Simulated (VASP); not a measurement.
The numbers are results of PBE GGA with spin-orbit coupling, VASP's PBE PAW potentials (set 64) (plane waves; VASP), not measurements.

VASP input:

### KPOINTS
```
Automatic
0
gamma
 7 7 2
```

**POSCAR**
```
MoSe2
1
    3.3489900000     0.0000000000     0.0000000000
   -1.6744950000     2.9003100000     0.0000000000
    0.0000000000     0.0000000000    13.9927480000
Mo Se
2 4
Direct
  0.0000000000   0.0000000000   0.2500000000
  0.0000000000   0.0000000000   0.7500000000
  0.3333330000   0.6666670000   0.3689500000
  0.6666670000   0.3333330000   0.6310500000
  0.6666670000   0.3333330000   0.8689500000
  0.3333330000   0.6666670000   0.1310500000
```

### INCAR
```
SYSTEM  =  MoSe2
PREC  =  Accurate; ENCUT  =  300; LREAL  =  .FALSE.
LASPH  =  .TRUE.
EDIFF  =  1E-6; NELM  =  100; ALGO  =  Normal
LMAXMIX  =  4
ISMEAR  =  0; SIGMA  =  0.01
GGA  =  PE; GGA_COMPAT  =  .FALSE.
MAGMOM  =  18*0.0; LSORBIT  =  .TRUE.; LNONCOLLINEAR  =  .TRUE.
ISIF  =  2
LWAVE  =  .FALSE.; LCHARG  =  .FALSE.; LORBIT  =  11
```

POTCAR, in this order: Mo_sv Se (PBE.64 set). Program: vasp_ncl.

The resulting files:

### OSZICAR
```
       N       E                     dE             d eps       ncg     rms          rms(c)
DAV:   1     0.324217057115E+03    0.32422E+03   -0.22161E+04  2480   0.101E+03
DAV:   2    -0.199106297500E+02   -0.34413E+03   -0.33358E+03  2466   0.301E+02
DAV:   3    -0.415992485250E+02   -0.21689E+02   -0.21438E+02  2414   0.650E+01
DAV:   4    -0.423380901360E+02   -0.73884E+00   -0.73562E+00  2608   0.108E+01
DAV:   5    -0.423558047209E+02   -0.17715E-01   -0.17693E-01  2536   0.156E+00    0.230E+01
DAV:   6    -0.410941043797E+02    0.12617E+01   -0.18943E+01  2244   0.217E+01    0.765E+00
DAV:   7    -0.405611687460E+02    0.53294E+00   -0.10869E+01  2284   0.152E+01    0.620E+00
DAV:   8    -0.402274686776E+02    0.33370E+00   -0.13962E+00  2588   0.600E+00    0.166E+00
DAV:   9    -0.402289106955E+02   -0.14420E-02   -0.17663E-01  2580   0.191E+00    0.826E-01
DAV:  10    -0.402249265693E+02    0.39841E-02   -0.17781E-02  2588   0.757E-01    0.286E-01
DAV:  11    -0.402253805193E+02   -0.45395E-03   -0.39451E-03  2680   0.330E-01    0.103E-01
DAV:  12    -0.402253656407E+02    0.14879E-04   -0.81213E-04  2598   0.154E-01    0.209E-02
DAV:  13    -0.402253940406E+02   -0.28400E-04   -0.63006E-05  2388   0.413E-02    0.142E-02
DAV:  14    -0.402254074624E+02   -0.13422E-04   -0.15209E-05  2026   0.171E-02    0.755E-03
DAV:  15    -0.402254098704E+02   -0.24079E-05   -0.34678E-06  2142   0.849E-03    0.232E-03
DAV:  16    -0.402254104856E+02   -0.61526E-06   -0.74306E-07  1592   0.492E-03
   1 F= -.40225410E+02 E0= -.40225410E+02  d E =-.262506E-39  mag=    -0.0000     0.0000    -0.0000
```

### OUTCAR
```
------------------------ aborting loop because EDIFF is reached ----------------------------------------
  FORCE on cell =-STRESS in cart. coord.  units (eV):
  Direction    XX          YY          ZZ          XY          YZ          ZX
  --------------------------------------------------------------------------------------
  Total       -1.2947070     -1.2947067     -0.0558083      0.0000000      0.0000000     -0.0000000
  in kB      -15.2623289    -15.2623245     -0.6578826      0.0000000      0.0000000     -0.0000000
  external PRESSURE =     -10.3941787 kB  Pullay stress =       0.0000000 kB
  volume of cell :      135.91
      direct lattice vectors                 reciprocal lattice vectors
     3.348990000  0.000000000  0.000000000     0.298597488  0.172395365  0.000000000
    -1.674495000  2.900310000  0.000000000     0.000000000  0.344790729  0.000000000
     0.000000000  0.000000000 13.992748000     0.000000000  0.000000000  0.071465591
  FREE ENERGIE OF THE ION-ELECTRON SYSTEM (eV)
  ---------------------------------------------------
  free  energy   TOTEN  =       -40.2254104856 eV

  energy  without entropy=      -40.2254104856  energy(sigma->0) =      -40.22541049

 total charge

# of ion       s       p       d       tot
------------------------------------------
    1        2.267   6.173   3.893  12.334
    2        2.267   6.173   3.893  12.334
    3        1.478   2.316   0.058   3.852
    4        1.478   2.316   0.058   3.852
    5        1.478   2.316   0.058   3.852
    6        1.478   2.316   0.058   3.852
--------------------------------------------------
tot         10.446  21.609   8.020  40.075

 magnetization (x)

# of ion       s       p       d       tot
------------------------------------------
    1       -0.000  -0.000   0.000   0.000
    2        0.000   0.000   0.000   0.000
    3        0.000   0.000  -0.000   0.000
    4        0.000   0.000  -0.000   0.000
    5        0.000   0.000  -0.000   0.000
    6        0.000  -0.000  -0.000  -0.000
--------------------------------------------------
tot          0.000   0.000  -0.000   0.000

 magnetization (y)

# of ion       s       p       d       tot
------------------------------------------
    1        0.000   0.000   0.000   0.000
    2       -0.000   0.000  -0.000  -0.000
    3        0.000   0.000   0.000   0.000
    4       -0.000   0.000  -0.000  -0.000
    5        0.000   0.000   0.000   0.000
    6        0.000   0.000   0.000   0.000
--------------------------------------------------
tot         -0.000   0.000  -0.000   0.000

 magnetization (z)

# of ion       s       p       d       tot
------------------------------------------
    1        0.000   0.000   0.000   0.000
    2        0.000   0.000   0.000   0.000
    3        0.000   0.000   0.000   0.000
    4        0.000   0.000   0.000   0.000
    5        0.000   0.000   0.000   0.000
    6        0.000   0.000   0.000   0.000
--------------------------------------------------
tot          0.000   0.000   0.000   0.000

 Ion:    1  E_soc:     -0.1973201

 Ion:    2  E_soc:     -0.1973201

 Ion:    3  E_soc:     -0.0407607

 Ion:    4  E_soc:     -0.0407607

 Ion:    5  E_soc:     -0.0407607

 Ion:    6  E_soc:     -0.0407607
```
(Selected blocks of OUTCAR.)

At this cut-off the stress carries a Pulay error, which pulls relaxed volumes low.

The structure comes from a computed database's MoSe2 entry, with the cell scaled. Its layers are stacked with Mo directly above Mo, unlike ordinary 2H MoSe2, where Mo lies above Se; how it stands against other phases isn't given here. The cell was not relaxed at this level, so the stress also reflects the scaling. The run is one of a series of settings (GGA_COMPAT = .FALSE., LNONCOLLINEAR = .TRUE., LSORBIT = .TRUE., MAGMOM = 0.0 0.0 0.0 0.0 0.0 0.0 0.0 0.0 0.0 0.0 0.0 0.0 0.0 0.0 0.0 0.0 0.0 0.0, program vasp_ncl against the base run), some of them coarse on purpose.
